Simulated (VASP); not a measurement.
```xyz
4
Lattice="2.2040 -3.8035 0.0000 2.2040 3.8035 0.0000 0.0000 0.0000 4.5379" Properties=species:S:1:pos:R:3 pbc="T T T"
Ga     2.2040     2.6194     4.1646
Ga     2.2040     1.1841     1.8957
Ga     2.2040    -1.1841     2.6422
Ga     2.2040    -2.6194     0.3733
```

Method: PBEsol GGA, VASP's PBE PAW potentials (set 64) (plane waves; VASP). Settings: 520 eV cut-off, 9×9×8 Γ-centred mesh, tetrahedra with Blöchl corrections, potentials Ga_d.

The cores are frozen, which limits the accuracy of field gradients.

**Question.** Give the principal components of the electric field gradient (V/Å²), labelled so that |Vzz| ≥ |Vxx| ≥ |Vyy|, and the asymmetry η = (Vyy − Vxx)/Vzz at each nucleus.

**Answer.** 
| atom | Vxx | Vyy | Vzz | η |
|---|---|---|---|---|
| Ga1 | 20.4 | 18.2 | -38.7 | 0.06 |
| Ga2 | 20.4 | 18.2 | -38.7 | 0.06 |
| Ga3 | 20.4 | 18.2 | -38.7 | 0.06 |
| Ga4 | 20.4 | 18.2 | -38.7 | 0.06 |

The crystal is elemental gallium in the alpha structure. It was relaxed first.
